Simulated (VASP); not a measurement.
# Si41H32C3O8 in VASP: single point with PBE+D3(BJ)

Aim: the single point of Si41H32C3O8 with PBE+D3(BJ).

Program: VASP 6.6.1. These are calculated values, not measurements. Logs are shortened: lines on timing, memory, paths and dates and some standing lists are left out, and cuts for length are marked.

### Step 1. The slab as given

The cell holds a slab with vacuum, 84 atoms: a = 10.862 Å, b = 10.862 Å, c = 24.070 Å, α = 90.00°, β = 90.00°, γ = 90.00°.

The cell was built by a generator and needn't be a form met in nature.

### Step 2. Single point, PBE+D3(BJ)

The input, INCAR:

```
PREC = Accurate ; ENCUT = 400
EDIFF = 1E-6 ; ISMEAR = 0
SIGMA = 0.05 ; LREAL = Auto
LASPH = T ; NELM = 80
ALGO = Fast ; ISIF = 2
LWAVE = F ; LCHARG = F
GGA = PE ; IVDW = 12
NBANDS = 176 ; ISYM = 0
NCORE = 4
```

The input, KPOINTS:

```
Automatic mesh
0
Gamma
  1 1 1
```

The input, POSCAR:

```
Si41H32C3O8
1.0
    7.6805938572      7.6805938572      0.0000000000
   -7.6805938572      7.6805938572      0.0000000000
    0.0000000000      0.0000000000     24.0699000000
Si H O C
41 32 8 3
Direct
    0.7005149941      0.2994850059      0.3631049568
    0.7994850059      0.7005149941      0.3631049568
    0.0494850059      0.9505149941      0.3631049568
    0.2994850059      0.2005149941      0.3631049568
    0.9505149941      0.5494850059      0.3631049568
    0.2005149941      0.7994850059      0.3631049568
    0.4505149941      0.0494850059      0.3631049568
    0.5494850059      0.4505149941      0.3631049568
    0.8750000000      0.3750000000      0.3108508968
    0.8750000000      0.8750000000      0.3108508968
    0.1250000000      0.1250000000      0.3108508968
    0.3750000000      0.3750000000      0.3108508968
    0.1250000000      0.6250000000      0.3108508968
    0.3750000000      0.8750000000      0.3108508968
    0.6250000000      0.1250000000      0.3108508968
    0.6250000000      0.6250000000      0.3108508968
    0.0000000000      0.2500000000      0.2544422702
    0.0000000000      0.7500000000      0.2544422702
    0.2500000000      0.0000000000      0.2544422702
    0.5000000000      0.2500000000      0.2544422702
    0.2500000000      0.5000000000      0.2544422702
    0.5000000000      0.7500000000      0.2544422702
    0.7500000000      0.0000000000      0.2544422702
    0.7500000000      0.5000000000      0.2544422702
    0.8750000000      0.1250000000      0.1980336437
    0.8750000000      0.6250000000      0.1980336437
    0.1250000000      0.8750000000      0.1980336437
    0.3750000000      0.1250000000      0.1980336437
    0.1250000000      0.3750000000      0.1980336437
    0.3750000000      0.6250000000      0.1980336437
    0.6250000000      0.8750000000      0.1980336437
    0.6250000000      0.3750000000      0.1980336437
    0.7500000000      0.2500000000      0.1416250171
    0.7500000000      0.7500000000      0.1416250171
    0.0000000000      0.0000000000      0.1416250171
    0.2500000000      0.2500000000      0.1416250171
    0.0000000000      0.5000000000      0.1416250171
    0.2500000000      0.7500000000      0.1416250171
    0.5000000000      0.0000000000      0.1416250171
    0.5000000000      0.5000000000      0.1416250171
    0.3123767190      0.8352458445      0.4799115182
    0.8266281893      0.3266281893      0.1038641623
    0.6733718107      0.1733718107      0.1038641623
    0.8266281893      0.8266281893      0.1038641623
    0.6733718107      0.6733718107      0.1038641623
    0.0766281893      0.0766281893      0.1038641623
    0.9233718107      0.9233718107      0.1038641623
    0.3266281893      0.3266281893      0.1038641623
    0.1733718107      0.1733718107      0.1038641623
    0.0766281893      0.5766281893      0.1038641623
    0.9233718107      0.4233718107      0.1038641623
    0.3266281893      0.8266281893      0.1038641623
    0.1733718107      0.6733718107      0.1038641623
    0.5766281893      0.0766281893      0.1038641623
    0.4233718107      0.9233718107      0.1038641623
    0.5766281893      0.5766281893      0.1038641623
    0.4233718107      0.4233718107      0.1038641623
    0.7943732495      0.3172423749      0.4471788869
    0.8172423749      0.7943732495      0.4471788869
    0.0672423749      0.0443732495      0.4471788869
    0.3172423749      0.2943732495      0.4471788869
    0.0443732495      0.5672423749      0.4471788869
    0.5443732495      0.0672423749      0.4471788869
    0.5672423749      0.5443732495      0.4471788869
    0.3416408473      0.0349195127      0.4290073896
    0.3482656313      0.0592255439      0.5009031605
    0.2057432208      0.0386065196      0.4681591157
    0.1422209998      0.8196165446      0.5502142455
    0.2841367181      0.8398347646      0.5835719871
    0.2437855903      0.6952818934      0.5569385673
    0.5317801298      0.8328383320      0.5132363600
    0.5255624893      0.8096073875      0.4412657073
    0.4903576173      0.6885513386      0.4866433823
    0.7385654373      0.2614345627      0.4283233416
    0.7614345627      0.7385654373      0.4283233416
    0.0114345627      0.9885654373      0.4283233416
    0.2614345627      0.2385654373      0.4283233416
    0.9885654373      0.5114345627      0.4283233416
    0.2385654373      0.7614345627      0.4283233416
    0.4885654373      0.0114345627      0.4283233416
    0.5114345627      0.4885654373      0.4283233416
    0.3010022132      0.0082649709      0.4684351325
    0.2387271028      0.7936342624      0.5491712802
    0.4808598234      0.7870735576      0.4803181206
```

Potentials or basis: VASP PAW PBE potentials, release 64 (Si, H, O, C).

The run is started by

```bash
$ cat potpaw_PBE.64/Si/POTCAR potpaw_PBE.64/H/POTCAR potpaw_PBE.64/O/POTCAR potpaw_PBE.64/C/POTCAR > POTCAR
$ mpirun -np 8 vasp_gam > vasp.out
```

OUTCAR:

```text
PREC = Accurate
   ENCUT = 400
   EDIFF = 1E-6
   ISMEAR = 0
   LREAL = Auto
   LASPH = T
   NELM = 80
   ISIF = 2
   GGA = PE
   IVDW = 12
   ISYM = 0
 IVDW          = 12

 ion  position               nearest neighbor table
   1  0.701  0.299  0.363-  74 1.68   8 2.32  15 2.42   9 2.42
   2  0.799  0.701  0.363-  75 1.68   5 2.32  16 2.42  10 2.42
   3  0.049  0.951  0.363-  76 1.68   6 2.32  11 2.42  10 2.42
   4  0.299  0.201  0.363-  77 1.68   7 2.32  12 2.42  11 2.42
   5  0.951  0.549  0.363-  78 1.68   2 2.32  13 2.42   9 2.42
   6  0.201  0.799  0.363-  79 1.68   3 2.32  14 2.42  13 2.42  41 3.09
   7  0.451  0.049  0.363-  80 1.68  65 1.98   4 2.32  14 2.42  15 2.42
   8  0.549  0.451  0.363-  81 1.68   1 2.32  16 2.42  12 2.42
   9  0.875  0.375  0.311-  17 2.35  24 2.35   1 2.42   5 2.42
  10  0.875  0.875  0.311-  18 2.35  23 2.35   2 2.42   3 2.42
  11  0.125  0.125  0.311-  17 2.35  19 2.35   3 2.42   4 2.42
  12  0.375  0.375  0.311-  20 2.35  21 2.35   4 2.42   8 2.42
  13  0.125  0.625  0.311-  18 2.35  21 2.35   5 2.42   6 2.42
[... 25 lines left out ...]
  39  0.500  0.000  0.142-  54 1.49  55 1.49  28 2.35  31 2.35
  40  0.500  0.500  0.142-  56 1.49  57 1.49  30 2.35  32 2.35
  41  0.312  0.835  0.480-  79 1.68  84 1.90  83 1.90  82 1.90   6 3.09
  42  0.827  0.327  0.104-  33 1.49
  43  0.673  0.173  0.104-  33 1.49
  44  0.827  0.827  0.104-  34 1.49
  45  0.673  0.673  0.104-  34 1.49
  46  0.077  0.077  0.104-  35 1.49
  47  0.923  0.923  0.104-  35 1.49
[... 15 lines left out ...]
  63  0.544  0.067  0.447-  80 0.97
  64  0.567  0.544  0.447-  81 0.97
  65  0.342  0.035  0.429-  82 1.09   7 1.98
  66  0.348  0.059  0.501-  82 1.09
  67  0.206  0.039  0.468-  82 1.09
  68  0.142  0.820  0.550-  83 1.09
  69  0.284  0.840  0.584-  83 1.09
  70  0.244  0.695  0.557-  83 1.09
  71  0.532  0.833  0.513-  84 1.09
  72  0.526  0.810  0.441-  84 1.09
  73  0.490  0.689  0.487-  84 1.09
  74  0.739  0.261  0.428-  58 0.97   1 1.68
  75  0.761  0.739  0.428-  59 0.97   2 1.68
  76  0.011  0.989  0.428-  60 0.97   3 1.68
  77  0.261  0.239  0.428-  61 0.97   4 1.68
  78  0.989  0.511  0.428-  62 0.97   5 1.68
  79  0.239  0.761  0.428-   6 1.68  41 1.68
  80  0.489  0.011  0.428-  63 0.97   7 1.68
  81  0.511  0.489  0.428-  64 0.97   8 1.68
  82  0.301  0.008  0.468-  67 1.09  65 1.09  66 1.09  41 1.90
  83  0.239  0.794  0.549-  68 1.09  70 1.09  69 1.09  41 1.90
  84  0.481  0.787  0.480-  73 1.09  72 1.09  71 1.09  41 1.90

IMPORTANT INFORMATION: All symmetrisations will be switched off!
NOSYMM: (Re-)initialisation of all symmetry stuff for point group C_1.

----------------------------------------------------------------------------------------

                                     Primitive cell

  volume of cell :    2839.8401

  direct lattice vectors                    reciprocal lattice vectors
     7.680593857  7.680593857  0.000000000     0.065099133  0.065099133  0.000000000
    -7.680593857  7.680593857  0.000000000    -0.065099133  0.065099133  0.000000000
     0.000000000  0.000000000 24.069900000     0.000000000  0.000000000  0.041545665

  length of vectors
    10.862000000 10.862000000 24.069900000     0.092064077  0.092064077  0.041545665

  position of ions in fractional coordinates (direct lattice)
     0.700514994  0.299485006  0.363104957
     0.799485006  0.700514994  0.363104957
     0.049485006  0.950514994  0.363104957
     0.299485006  0.200514994  0.363104957
     0.950514994  0.549485006  0.363104957
     0.200514994  0.799485006  0.363104957
[... 76 lines left out ...]
     0.238727103  0.793634262  0.549171280
     0.480859823  0.787073558  0.480318121

  ion indices of the primitive-cell ions
   primitive index   ion index
                 1           1
                 2           2
                 3           3
                 4           4
                 5           5
                 6           6
[... 76 lines left out ...]
                83          83
                84          84

----------------------------------------------------------------------------------------

 KPOINTS: Automatic mesh

Automatic generation of k-mesh.
 Grid dimensions read from file:
 generate k-points for:    1    1    1

 Generating k-lattice:

  Cartesian coordinates                     Fractional coordinates (reciprocal lattice)
     0.065099133  0.065099133  0.000000000     1.000000000  0.000000000  0.000000000
    -0.065099133  0.065099133  0.000000000     0.000000000  1.000000000  0.000000000
     0.000000000  0.000000000  0.041545665     0.000000000  0.000000000  1.000000000

  Length of vectors
     0.092064077  0.092064077  0.041545665

  Shift w.r.t. Gamma in fractional coordinates (k-lattice)
     0.000000000  0.000000000  0.000000000

 Subroutine IBZKPT returns following result:
 ===========================================

 Found      1 irreducible k-points:

 Following reciprocal coordinates:
            Coordinates               Weight
  0.000000  0.000000  0.000000      1.000000
   k-points           NKPTS =      1   k-points in BZ     NKDIM =      1   number of bands    NBANDS=    176
   number of dos      NEDOS =    301   number of ions     NIONS =     84
   total plane-waves  NPLWV = 829440
   dimension x,y,z NGX =    72 NGY =   72 NGZ =  160
   dimension x,y,z NGXF=   144 NGYF=  144 NGZF=  320
   ions per type =              41  32   8   3
   NGX,Y,Z   is equivalent  to a cutoff of  11.02, 11.02, 11.05 a.u.
   NGXF,Y,Z  is equivalent  to a cutoff of  22.04, 22.04, 22.10 a.u.
 SYSTEM =  unknown system
   PREC   = accura    normal or accurate (medium, high low for compatibility)
   ISTART =      0    job   : 0-new  1-cont  2-samecut
   ICHARG =      2    charge: 1-file 2-atom 10-const
   ISPIN  =      1    spin polarized calculation?
   LNONCOLLINEAR =      F non collinear calculations
   LSORBIT =      F    spin-orbit coupling
   LASPH  =      T    aspherical Exc in radial PAW
   ENCUT  =  400.0 eV  29.40 Ry    5.42 a.u.  17.71 17.71 39.25*2*pi/ulx,y,z
   NELM   =     80;   NELMIN=  2; NELMDL= -5     # of ELM steps
   EDIFF  = 0.1E-05   stopping-criterion for ELM
   LREAL  =      T    real-space projection
   EDIFFG = 0.1E-04   stopping-criterion for IOM
   NSW    =      0    number of steps for IOM
   IBRION =     -1    ionic relax: 0-MD 1-quasi-New 2-CG
   NFREE  =      0    steps in history (QN), initial steepest desc. (CG)
   ISIF   =      2    stress and relaxation
   ISYM   =      0    0-nonsym 1-usesym 2-fastsym
   POTIM  = 0.5000    time-step for ionic-motion
   TEBEG  =    0.0;   TEEND  =   0.0 temperature during run
   PSTRESS=    0.0 pullay stress
   NELECT =     256.0000    total number of electrons
   NUPDOWN=      -1.0000    fix difference up-down
   EMIN   =  10.00;   EMAX   =-10.00  energy-range for DOS
   EFERMI =   0.00;   METHOD = LEGACY
   ISMEAR =     0;   SIGMA  =   0.05  broadening in eV -4-tet -1-fermi 0-gaus
   EFERMI_NEDOS =   21; number of points for ismear=-14 and -15
   IALGO  =     68    algorithm
   IMIX   =      4    mixing-type and parameters
     AMIX     =   0.40;   BMIX     =  1.00
     AMIX_MAG =   1.60;   BMIX_MAG =  1.00
  volume/ion in A,a.u.               =      33.81       228.15
  Fermi-wavevector in a.u.,A,eV,Ry     =   0.734046  1.387147  7.331148  0.538824
  Thomas-Fermi vector in A             =   1.826904
   LORBIT       =      0    0 simple, 1 ext, 2 COOP (PROOUT), +10 PAW based schemes
   GGA     = PE    functional components
   LHFCALC =     F    Hartree Fock is set to
   AEXX    =    0.0000 exact exchange contribution
   IVDW    =    12    specifies the selected vdW correction
   LEPSILON=     F    determine dielectric tensor
   LRPA    =     F    only Hartree local field effects (RPA)
 non-spin polarized calculation
 RMM-DIIS sequential band-by-band and
 Gauss-broadening in eV      SIGMA  =   0.05
  energy-cutoff  :      400.00
  volume of cell :     2839.84
 maximum number of plane-waves:     25778
 NGX is ok and might be reduce to    70
   NGX = 35   NGY = 35   NGZ = 79

 number of electron     255.9999958 magnetization

 Free energy of the ion-electron system (eV)
  ---------------------------------------------------
  ext. energy  EPLUGINS =         0.00000000
  ---------------------------------------------------
  free energy    TOTEN  =      -415.67570519 eV

  energy without entropy =     -415.67570519  energy(sigma->0) =     -415.67570519

 E-fermi :  -1.1020     XC(G=0):  -4.1010

 val. band max:       -1.3683103490   @ k =   0.0000   0.0000   0.0000
 cond. band min:      -0.1983816334   @ k =   0.0000   0.0000   0.0000
 fundamental gap:      1.1699287156
 Fermi energy:        -1.1020492073

 k-point     1 :       0.0000    0.0000    0.0000
  band No.  band energies     occupation
      1     -22.1040      2.00000
      2     -21.7925      2.00000
      3     -21.7697      2.00000
      4     -21.7300      2.00000
      5     -21.7102      2.00000
      6     -21.7048      2.00000
[... 132 lines left out ...]
    139       0.8880      0.00000
    140       1.2032      0.00000
 [bands above 140 left out]

------------------------ aborting loop because EDIFF is reached ----------------------------------------

 Edisp (eV)  -11.36589

 E8    (eV) :    -4.5266

  FORCE on cell =-STRESS in cart. coord.  units (eV):
  Direction    XX          YY          ZZ          XY          YZ          ZX
  --------------------------------------------------------------------------------------
  -------------------------------------------------------------------------------------
  Total      -0.70999    17.37322   -11.58303     2.82903    -4.90678    -1.45141
  in kB      -0.40056     9.80160    -6.53490     1.59608    -2.76830    -0.81885
  external pressure =        0.96 kB  Pullay stress =        0.00 kB

 VOLUME and BASIS-vectors are now :
 -----------------------------------------------------------------------------
  energy-cutoff  :      400.00
  volume of cell :     2839.84
      direct lattice vectors                 reciprocal lattice vectors
     7.680593857  7.680593857  0.000000000     0.065099133  0.065099133  0.000000000
    -7.680593857  7.680593857  0.000000000    -0.065099133  0.065099133  0.000000000
     0.000000000  0.000000000 24.069900000     0.000000000  0.000000000  0.041545665

 POSITION                                       TOTAL-FORCE (eV/Angst)
 -----------------------------------------------------------------------------------
      3.08015      7.68059      8.73990         1.488107      0.089140     -0.829487
      0.76015     11.52089      8.73990        -1.475373      0.093622     -0.827172
     -6.92045      7.68059      8.73990        -1.507342      0.102594     -0.731835
      0.76015      3.84030      8.73990        -1.591666      0.114107     -0.804267
      3.08015     11.52089      8.73990         1.485320      0.096208     -0.833383
     -4.60045      7.68059      8.73990         1.691352      0.004554     -0.367799
[... 76 lines left out ...]
     -4.26202      7.92915     13.21850         0.086648      0.143928     -0.842892
     -2.35190      9.73848     11.56121        -0.469802     -0.746041     -0.149800
 -----------------------------------------------------------------------------------
    total drift:                               -0.000612     -0.001812     -0.043880

  FREE ENERGIE OF THE ION-ELECTRON SYSTEM (eV)
  ---------------------------------------------------
  free  energy   TOTEN  =      -427.0415974245 eV

  energy  without entropy=     -427.0415974245  energy(sigma->0) =     -427.04159742
```

Run time: 47 s. Hardware: 8 MPI ranks of AMD EPYC 9R45 (Zen 5), shared host; peak memory 0.35 GiB.

What came out:

- Free energy: -427.0416 eV
- Largest force: 3.695 eV/Å
- Band gap on the k mesh: 1.17 eV, direct
- Dispersion energy per atom: -0.135 eV

Forces in eV/Å, atoms in the order of the input:
```
Si   1.488  0.089 -0.829
Si  -1.475  0.094 -0.827
Si  -1.507  0.103 -0.732
Si  -1.592  0.114 -0.804
Si   1.485  0.096 -0.833
Si   1.691  0.005 -0.368
Si   1.745  0.528 -1.670
Si  -1.488  0.085 -0.827
Si  -0.834 -0.010  0.645
Si   0.845 -0.014  0.647
Si   0.876 -0.010  0.647
Si   0.851  0.005  0.650
Si  -0.838  0.005  0.604
Si  -0.845 -0.018  0.656
Si  -0.857 -0.017  0.678
Si   0.830 -0.009  0.650
Si   0.002  0.049  0.412
Si   0.012  0.067 -0.548
Si   0.004  0.074 -0.534
Si   0.003  0.088 -0.544
Si  -0.014  0.026  0.413
Si  -0.004  0.051  0.417
Si   0.005  0.032  0.419
Si  -0.002  0.083 -0.545
Si  -0.005 -0.005 -0.094
Si  -0.010 -0.003 -0.185
Si   0.003 -0.013 -0.179
Si   0.000 -0.009 -0.182
Si   0.007 -0.004 -0.099
Si   0.001 -0.010 -0.094
Si   0.004 -0.010 -0.098
Si   0.000 -0.012 -0.177
Si  -0.204  0.020  0.087
Si   0.208  0.014  0.086
Si   0.208  0.017  0.086
Si   0.200  0.014  0.086
Si  -0.204  0.018  0.087
Si  -0.205  0.015  0.087
Si  -0.204  0.020  0.087
Si   0.202  0.021  0.087
Si   0.097  0.598  0.484
H    0.061 -0.274  0.041
H    0.056  0.269  0.048
H   -0.059 -0.273  0.041
H   -0.061  0.271  0.046
H   -0.064 -0.273  0.042
H   -0.056  0.269  0.047
H   -0.061 -0.273  0.041
H   -0.053  0.270  0.047
H    0.060 -0.273  0.041
H    0.057  0.271  0.048
H    0.061 -0.273  0.041
H    0.057  0.270  0.047
H    0.061 -0.273  0.040
H    0.056  0.269  0.048
H   -0.060 -0.273  0.041
H   -0.057  0.269  0.048
H    0.040  0.149  0.063
H   -0.037  0.151  0.062
H   -0.057  0.129  0.061
H   -0.103  0.171  0.013
H    0.036  0.151  0.050
H    0.233  0.374 -0.065
H   -0.034  0.178  0.052
H   -1.184 -1.260  0.732
H   -0.027  0.258  0.197
H   -0.312 -0.236  0.498
H   -0.449 -0.221 -0.034
H    0.024  0.391  0.253
H    0.395 -0.310  0.059
H   -0.087  0.310  0.322
H    0.070  0.105 -0.223
H    0.262 -0.412  0.206
O    0.005 -0.301  0.158
O    0.038 -0.246  0.116
O   -0.159 -0.620 -0.056
O   -0.468  0.190 -0.110
O    0.010 -0.295  0.165
O   -0.200 -0.095 -0.019
O    2.350  2.697 -0.926
O    0.048 -0.365  0.118
C   -0.487 -2.449  0.749
C    0.087  0.144 -0.843
C   -0.470 -0.746 -0.150
```

Caveat: the cutoff is under 1.25 times the usual one of these potentials, so pressure, stress and relaxed cells hold a basis-set (Pulay) error. Expect the measured gap to be larger: semilocal functionals such as PBE lack the derivative discontinuity.
